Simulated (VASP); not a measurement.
# InGa2P3 (I-4m2) in VASP: a series of runs

The runs below take InGa2P3 through single point, with PBE, r2SCAN.

Program: VASP 6.6.1. These are calculated values, not measurements. Logs are shortened: lines on timing, memory, paths and dates and some standing lists are left out, and cuts for length are marked.

## 1. The cell of the first run

Symmetry: I-4m2, No. 119, tetragonal system. Conventional cell: a = 3.990 Å, b = 3.990 Å, c = 17.061 Å, α = 90.00°, β = 90.00°, γ = 90.00°. Ga (site symmetry 2mm) has 4 P at 2.40 to 2.41 Å within 3.2 Å. P (site symmetry -4m2) has 4 Ga at 2.41 Å within 3.2 Å. P (site symmetry 2mm) has 2 Ga at 2.40 Å and 2 In at 2.55 Å within 3.2 Å. Within 3.4 Å of In (site symmetry -4m2) lie 4 P at 2.55 Å.

## 2. Single point, PBE

Contents of INCAR:

```
  ALGO = Normal
  EDIFF = 1E-6
  ENCUT = 520
  GGA = PE
  ISIF = 2
  ISMEAR = -1
  LASPH = T
  LCHARG = F
  LREAL = F
  LWAVE = F
  NBANDS = 36
  NELM = 60
  PREC = Accurate
  SIGMA = 0.02
```

Contents of KPOINTS:

```
k-points
0
Gamma
  8 8 8
```

Contents of POSCAR:

```
InGa2P3
1.0
   -1.9950902428      1.9950902428      8.5304215317
    1.9950902428     -1.9950902428      8.5304215317
    1.9950902428      1.9950902428     -8.5304215317
Ga P In
2 3 1
Direct
    0.8290928373      0.8290928373      0.0000000000
    0.1709071627      0.1709071627      0.0000000000
    0.2500000000      0.7500000000      0.5000000000
    0.5926403047      0.0926403047      0.5000000000
    0.9073596953      0.4073596953      0.5000000000
    0.5000000000      0.5000000000      0.0000000000
```

Potentials or basis: VASP PAW PBE potentials, release 64 (Ga_d, P, In_d).

Launch:

```
cat potpaw_PBE.64/Ga_d/POTCAR potpaw_PBE.64/P/POTCAR potpaw_PBE.64/In_d/POTCAR > POTCAR
mpirun -np 1 vasp_std > vasp.out
```

OUTCAR:

```text
EDIFF = 1E-6
   ENCUT = 520
   GGA = PE
   ISIF = 2
   ISMEAR = -1
   LASPH = T
   LREAL = F
   NELM = 60
   PREC = Accurate

 ion  position               nearest neighbor table
   1  0.829  0.829  0.000-   5 2.40   5 2.40   3 2.41   3 2.41
   2  0.171  0.171  0.000-   4 2.40   4 2.40   3 2.41   3 2.41
   3  0.250  0.750  0.500-   2 2.41   1 2.41   1 2.41   2 2.41
   4  0.593  0.093  0.500-   2 2.40   2 2.40   6 2.55   6 2.55
   5  0.907  0.407  0.500-   1 2.40   1 2.40   6 2.55   6 2.55
   6  0.500  0.500  0.000-   5 2.55   4 2.55   4 2.55   5 2.55

  LATTYP: Found a body centered tetragonal cell.
 ALAT       =     3.9901804856
 C/A-ratio  =     4.2757071077

  Lattice vectors:

 A1 = (  -1.9950902428,   1.9950902428,   8.5304215317)
 A2 = (   1.9950902428,  -1.9950902428,   8.5304215317)
 A3 = (   1.9950902428,   1.9950902428,  -8.5304215317)

Analysis of symmetry for initial positions (statically):
=====================================================================
 Subroutine PRICEL returns:
 Original cell was already a primitive cell.

 Routine SETGRP: Setting up the symmetry group for a
 body centered tetragonal supercell.

 Subroutine GETGRP returns: Found  8 space group operations
 (whereof  8 operations were pure point group operations)
 out of a pool of 16 trial point group operations.

The static configuration has the point symmetry D_2d.

Analysis of symmetry for dynamics (positions and initial velocities):
=====================================================================
 Subroutine PRICEL returns:
 Original cell was already a primitive cell.

 Routine SETGRP: Setting up the symmetry group for a
 body centered tetragonal supercell.

 Subroutine GETGRP returns: Found  8 space group operations
 (whereof  8 operations were pure point group operations)
 out of a pool of 16 trial point group operations.

The dynamic configuration has the point symmetry D_2d.

 Subroutine INISYM returns: Found  8 space group operations
 (whereof  8 operations are pure point group operations),
 and found     1 'primitive' translations

----------------------------------------------------------------------------------------

                                     Primitive cell

  volume of cell :     135.8175

  direct lattice vectors                    reciprocal lattice vectors
    -1.995090243  1.995090243  8.530421532     0.000000000  0.250615230  0.058613751
[... 91 lines left out ...]
   LASPH  =      T    aspherical Exc in radial PAW
   ENCUT  =  520.0 eV  38.22 Ry    6.18 a.u.  16.71 16.71 16.71*2*pi/ulx,y,z
   NELM   =     60;   NELMIN=  2; NELMDL= -5     # of ELM steps
   EDIFF  = 0.1E-05   stopping-criterion for ELM
   LREAL  =      F    real-space projection
   EDIFFG = 0.1E-04   stopping-criterion for IOM
   NSW    =      0    number of steps for IOM
   IBRION =     -1    ionic relax: 0-MD 1-quasi-New 2-CG
   NFREE  =      0    steps in history (QN), initial steepest desc. (CG)
   ISIF   =      2    stress and relaxation
   ISYM   =      2    0-nonsym 1-usesym 2-fastsym
   POTIM  = 0.5000    time-step for ionic-motion
   TEBEG  =    0.0;   TEEND  =   0.0 temperature during run
   PSTRESS=    0.0 pullay stress
   NELECT =      54.0000    total number of electrons
   NUPDOWN=      -1.0000    fix difference up-down
   EMIN   =  10.00;   EMAX   =-10.00  energy-range for DOS
   EFERMI =   0.00;   METHOD = LEGACY
   ISMEAR =    -1;   SIGMA  =   0.02  broadening in eV -4-tet -1-fermi 0-gaus
   EFERMI_NEDOS =   21; number of points for ismear=-14 and -15
   IALGO  =     38    algorithm
   IMIX   =      4    mixing-type and parameters
     AMIX     =   0.40;   BMIX     =  1.00
     AMIX_MAG =   1.60;   BMIX_MAG =  1.00
  volume/ion in A,a.u.               =      22.64       152.76
  Fermi-wavevector in a.u.,A,eV,Ry     =   1.203800  2.274852 19.716661  1.449134
  Thomas-Fermi vector in A             =   2.339543
   LORBIT       =      0    0 simple, 1 ext, 2 COOP (PROOUT), +10 PAW based schemes
   GGA     = PE    functional components
   LHFCALC =     F    Hartree Fock is set to
   AEXX    =    0.0000 exact exchange contribution
   IVDW    =     0    specifies the selected vdW correction
   LEPSILON=     F    determine dielectric tensor
   LRPA    =     F    only Hartree local field effects (RPA)
 non-spin polarized calculation
  energy-cutoff  :      520.00
  volume of cell :      135.82
 maximum number of plane-waves:      3712
 NGX is ok and might be reduce to    70
   NGX = 33   NGY = 33   NGZ = 33

 number of electron      53.9999998 magnetization

 Free energy of the ion-electron system (eV)
  ---------------------------------------------------
  ext. energy  EPLUGINS =         0.00000000
  ---------------------------------------------------
  free energy    TOTEN  =       -26.53050451 eV

  energy without entropy =      -26.53050451  energy(sigma->0) =      -26.53050451

 E-fermi :   4.9858     XC(G=0):  -9.4814

 val. band max:        4.5698284502   @ k =   0.0000   0.0000   0.0000
 cond. band min:       5.5505216782   @ k =   0.0000   0.0000   0.0000
 fundamental gap:      0.9806932280
 Fermi energy:         4.9858160337

 k-point     1 :       0.0000    0.0000    0.0000
  band No.  band energies     occupation
      1     -10.0766      2.00000
      2     -10.0312      2.00000
      3      -9.9962      2.00000
      4      -9.9962      2.00000
      5      -9.9667      2.00000
      6      -9.9667      2.00000
[... 925 lines left out ...]
     35      10.6003      0.00000
     36      11.1061      0.00000

 [... further k-points ...]
[... 5 lines left out ...]
  --------------------------------------------------------------------------------------
  -------------------------------------------------------------------------------------
  Total       -0.0117197     -0.0117197     -0.0135132      0.0000000      0.0000000      0.0000000
  in kB       -0.1382517     -0.1382517     -0.1594092      0.0000000      0.0000000      0.0000000
  external PRESSURE =      -0.1453042 kB  Pullay stress =       0.0000000 kB

 VOLUME and BASIS-vectors are now :
 -----------------------------------------------------------------------------
  energy-cutoff  :      520.00
  volume of cell :      135.82
      direct lattice vectors                 reciprocal lattice vectors
    -1.995090243  1.995090243  8.530421532     0.000000000  0.250615230  0.058613751
     1.995090243 -1.995090243  8.530421532     0.250615230  0.000000000  0.058613751
     1.995090243  1.995090243 -8.530421532     0.250615230  0.250615230  0.000000000

 POSITION                                       TOTAL-FORCE (eV/Angst)
 -----------------------------------------------------------------------------------
      0.00000      0.00000     14.14502         0.000000     -0.000000      0.000382
      0.00000      0.00000      2.91582         0.000000     -0.000000     -0.000382
      1.99509      0.00000      4.26521         0.000000     -0.000000      0.000000
      0.00000      1.99509      1.58052        -0.000000      0.000000     -0.003879
      0.00000      1.99509      6.94990        -0.000000      0.000000      0.003879
      0.00000      0.00000      8.53042         0.000000     -0.000000     -0.000000
 -----------------------------------------------------------------------------------
    total drift:                               -0.000001      0.000001     -0.000000

  FREE ENERGIE OF THE ION-ELECTRON SYSTEM (eV)
  ---------------------------------------------------
  free  energy   TOTEN  =       -26.5305045091 eV

  energy  without entropy=      -26.5305045091  energy(sigma->0) =      -26.53050451
```

stdout:

```text
POSCAR found type information on POSCAR GaP In
 POSCAR found :  3 types and       6 ions
 scaLAPACK will be used
 LDA part: xc-table for (Slater+PW92), standard interpolation
 POSCAR, INCAR and KPOINTS ok, starting setup
 FFT: planning ... GRIDC
 FFT: planning ... GRID_SOFT
 FFT: planning ... GRID
 WAVECAR not read
 entering main loop
```

Wall time 14 min (1 thread of AMD EPYC 9R45 (Zen 5), shared host); peak memory 0.8 GiB.

Results:

* Free energy: -26.5305 eV
* Pressure: 0.0 GPa
* Largest force: 0.004 eV/Å
* Band gap on the k mesh: 0.98 eV

Forces in eV/Å, atoms in the order of the input:
```
Ga   0.000  0.000  0.000
Ga   0.000  0.000  0.000
P    0.000  0.000  0.000
P    0.000  0.000 -0.004
P    0.000  0.000  0.004
In   0.000  0.000  0.000
```

Caveat: spin-orbit coupling is left out, which moves the levels of the heavy elements.

## 3. Single point, r2SCAN

This run uses another cell than the first one, of 21.99 Å³/atom.

Contents of POSCAR:

```
InGa2P3
1.0
   -1.9752820567      1.9752820567      8.4556549177
    1.9752820567     -1.9752820567      8.4556549177
    1.9752820567      1.9752820567     -8.4556549177
Ga P In
2 3 1
Direct
    0.8289898267      0.8289898267      0.0000000000
    0.1710101733      0.1710101733      0.0000000000
    0.2500000000      0.7500000000      0.5000000000
    0.5928874339      0.0928874339      0.5000000000
    0.9071125661      0.4071125661      0.5000000000
    0.5000000000      0.5000000000      0.0000000000
```

Contents of INCAR.step1:

```
SYSTEM = InGa2P3
  PREC = Accurate
  ENCUT = 520
  ISMEAR = -1
  SIGMA = 0.02
  LREAL = .FALSE.
  LASPH = .TRUE.
  NELM = 60
  NBANDS = 36
  GGA = PE
  ALGO = Normal
  EDIFF = 1E-4
  LWAVE = .TRUE.
  LCHARG = .FALSE.
```

Contents of INCAR.step2:

```
SYSTEM = InGa2P3
  PREC = Accurate
  ENCUT = 520
  EDIFF = 1E-6
  ISMEAR = -1
  SIGMA = 0.02
  LREAL = .FALSE.
  LASPH = .TRUE.
  NELM = 60
  ALGO = Normal
  ISIF = 2
  LWAVE = .FALSE.
  LCHARG = .TRUE.
  METAGGA = R2SCAN
  LMIXTAU = .TRUE.
  LELF = .TRUE.
  LVHAR = .TRUE.
  NBANDS = 36
  ISTART = 1
```

Contents of KPOINTS:

```
Automatic mesh
0
G
  8 8 8
  0 0 0
```

Potentials or basis: VASP PAW PBE potentials, release 64 (Ga_d, P, In_d).

Launch:

```
cat potpaw_PBE.64/Ga_d/POTCAR potpaw_PBE.64/P/POTCAR potpaw_PBE.64/In_d/POTCAR > POTCAR
cp INCAR.step1 INCAR
mpirun -np 1 vasp_std > vasp.out
cp INCAR.step2 INCAR
mpirun -np 1 vasp_std > vasp.out
```

OUTCAR:

```text
SYSTEM = InGa2P3
   PREC = Accurate
   ENCUT = 520
   EDIFF = 1E-6
   ISMEAR = -1
   LREAL = .FALSE.
   LASPH = .TRUE.
   NELM = 60
   ISIF = 2
   METAGGA = R2SCAN
   ISTART = 1

 ion  position               nearest neighbor table
   1  0.829  0.829  0.000-   5 2.38   5 2.38   3 2.38   3 2.38
   2  0.171  0.171  0.000-   4 2.38   4 2.38   3 2.38   3 2.38
   3  0.250  0.750  0.500-   2 2.38   1 2.38   1 2.38   2 2.38
   4  0.593  0.093  0.500-   2 2.38   2 2.38   6 2.52   6 2.52
   5  0.907  0.407  0.500-   1 2.38   1 2.38   6 2.52   6 2.52
   6  0.500  0.500  0.000-   4 2.52   5 2.52   4 2.52   5 2.52

[... 1143 lines left out ...]
  Total       -0.0531472     -0.0531472     -0.0540735      0.0000000      0.0000000      0.0000000
  in kB       -0.6452458     -0.6452458     -0.6564925      0.0000000      0.0000000      0.0000000
  external PRESSURE =      -0.6489947 kB  Pullay stress =       0.0000000 kB

 VOLUME and BASIS-vectors are now :
 -----------------------------------------------------------------------------
  energy-cutoff  :      520.00
  volume of cell :      131.97
      direct lattice vectors                 reciprocal lattice vectors
    -1.975282057  1.975282057  8.455654918     0.000000000  0.253128407  0.059132025
     1.975282057 -1.975282057  8.455654918     0.253128407  0.000000000  0.059132025
     1.975282057  1.975282057 -8.455654918     0.253128407  0.253128407  0.000000000

 POSITION                                       TOTAL-FORCE (eV/Angst)
 -----------------------------------------------------------------------------------
      0.00000      0.00000     14.01930         0.000000     -0.000000     -0.000901
      0.00000      0.00000      2.89201         0.000000     -0.000000      0.000901
      1.97528      0.00000      4.22783         0.000000     -0.000000      0.000000
      0.00000      1.97528      1.57085        -0.000000      0.000000     -0.011032
      0.00000      1.97528      6.88481        -0.000000      0.000000      0.011032
      0.00000      0.00000      8.45565         0.000000     -0.000000     -0.000000
 -----------------------------------------------------------------------------------
    total drift:                               -0.000007      0.000007      0.000000

  FREE ENERGIE OF THE ION-ELECTRON SYSTEM (eV)
  ---------------------------------------------------
  free  energy   TOTEN  =       -75.0778909938 eV

  energy  without entropy=      -75.0778909938  energy(sigma->0) =      -75.07789099
```

OSZICAR.step1:

```text
N       E                     dE             d eps       ncg     rms          rms(c)
DAV:   1     0.463288605944E+03    0.46329E+03   -0.25023E+04  4380   0.205E+03
DAV:   2     0.404520849489E+02   -0.42284E+03   -0.40813E+03  4464   0.511E+02
DAV:   3    -0.238554678114E+02   -0.64308E+02   -0.62903E+02  4848   0.169E+02
DAV:   4    -0.273706010033E+02   -0.35151E+01   -0.34934E+01  5500   0.388E+01
DAV:   5    -0.274724423967E+02   -0.10184E+00   -0.10174E+00  6076   0.681E+00    0.862E+00
DAV:   6    -0.265726408932E+02    0.89980E+00   -0.16480E+00  6076   0.153E+01    0.508E+00
DAV:   7    -0.265080969635E+02    0.64544E-01   -0.84522E-01  5760   0.443E+00    0.182E+00
DAV:   8    -0.265057461573E+02    0.23508E-02   -0.15364E-01  5812   0.414E+00    0.695E-01
DAV:   9    -0.265059157844E+02   -0.16963E-03   -0.34749E-02  6240   0.284E+00    0.316E-01
DAV:  10    -0.265052194843E+02    0.69630E-03   -0.84880E-03  6012   0.116E+00    0.795E-02
DAV:  11    -0.265053136137E+02   -0.94129E-04   -0.11942E-03  5664   0.199E-01    0.735E-02
DAV:  12    -0.265053008508E+02    0.12763E-04   -0.44174E-05  2788   0.467E-02
   1 F= -.26505301E+02 E0= -.26505301E+02  d E =-.569031E-11
```

Run time: 64 min. Hardware: 1 thread of AMD EPYC 9R45 (Zen 5), shared host; peak memory 0.91 GiB.

Results:

| Property | Result |
| --- | --- |
| Free energy | -75.0779 eV |
| Pressure | -0.1 GPa |
| Largest force | 0.011 eV/Å |
| Band gap on the k mesh | 1.61 eV |

Forces in eV/Å, atoms in the order of the input:
```
Ga   0.000  0.000 -0.001
Ga   0.000  0.000  0.001
P    0.000  0.000  0.000
P    0.000  0.000 -0.011
P    0.000  0.000  0.011
In   0.000  0.000  0.000
```

Caveat: the PAW data sets were made with another functional, which shifts forces and pressure a little; spin-orbit coupling is left out, which moves the levels of the heavy elements. A k mesh can miss the band edges.
